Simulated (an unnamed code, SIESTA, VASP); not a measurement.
# One structure in several programs: MnTlCl3 (P1, 5 atoms in the cell)

Self-consistent single point.

```yaml
crystal:
  lattice:
    - [5.06927, 0.00000, 0.00000]
    - [0.00000, 5.06927, 0.00000]
    - [0.00000, 0.00000, 5.06927]
  atoms:
    - { symbol: Mn, position: [0.50016, 0.50794, 0.50706] }
    - { symbol: Tl, position: [0.99412, 0.99166, 0.99940] }
    - { symbol: Cl, position: [0.00832, 0.51239, 0.50600] }
    - { symbol: Cl, position: [0.52089, 0.98506, 0.49984] }
    - { symbol: Cl, position: [0.47650, 0.50294, 0.98770] }
```
(The runs started spin-polarised and ended ferromagnetic.)

Shared settings, as the unnamed code writes them: kpoints.mp_grid.grid = 7 7 7; scf.occupations.method = fermi_dirac; scf.occupations.width = 0.02 eV. Potentials and cutoffs stand in the table.

| code | model | pressure (GPa) | largest force (eV/Å) | gap on the mesh (eV) | size of the net moment (μB/atom) | cutoff |
|---|---|---|---|---|---|---|
| SIESTA | LDA PW92, numerical atomic orbitals DZP, PseudoDojo LDA standard norm-conserving potentials (rewritten from UPF to PSML) | -4.51 | 0.440 | 0.915 | 1.00 | grid 400 Ry |
| unnamed code | LDA (PW92), PAW files made with PBE | -4.21 | 0.385 | 0.875 | 1.00 | default |
| VASP | LDA (PZ), VASP's LDA PAW potentials (set 64) | -4.67 | 0.379 | – | 1.00 | 300 eV |

Size of the force on each atom (eV/Å): Sizes of forces hide their directions.

```
code      Mn1    Tl2    Cl3    Cl4    Cl5
------  -----  -----  -----  -----  -----
SIESTA  0.249  0.038  0.233  0.440  0.357
unnamed  0.160  0.045  0.217  0.385  0.321
VASP    0.154  0.045  0.215  0.379  0.316
```

A dash marks a value that a program does not give, or that is left out as unsure.

No gap is tabulated for VASP: it is not read from that output, or partly filled or unconverged empty levels leave it unsure.

Gaps are read on the mesh.

On the unnamed code's run: spin-orbit coupling is off. With one magnetic atom in the cell only a parallel order is possible.

The spread over the programs that give each value: pressure within 0.46 GPa; largest force within 0.061 eV/Å; gap on the mesh within 0.040 eV; size of the net moment within 0.00 μB/atom.

SIESTA uses small atom-centred bases, whose incompleteness enters pressures, forces and empty levels differently from a plane-wave cutoff. The unnamed code's pressure is given at a fixed set of plane waves, as the other plane-wave codes print theirs. The same LDA comes in different parametrisations, which differ slightly. In the force vectors, SIESTA (by 0.093) lies more than 0.08 eV/Å from the median of the plane-wave programs.

On the base mesh (3 3 3) the same programs gave: the unnamed code pressure -4.20 GPa, gap on the mesh 1.371 eV; SIESTA pressure -4.50 GPa, gap on the mesh 1.403 eV; VASP pressure -4.64 GPa.

The values differ from the base mesh's, so the mesh still matters here: the table compares the programs at equal settings.

VASP's run is marked for a possible Pulay error in its stress at this cutoff; no cutoff test was made.

The starting cell comes from a database of computed structures (which also holds hypothetical and non-ambient phases and stackings), without a prior relaxation at this level. Its atoms were displaced at random from the sites of space group no. 221.

Keys are those of the unnamed code.
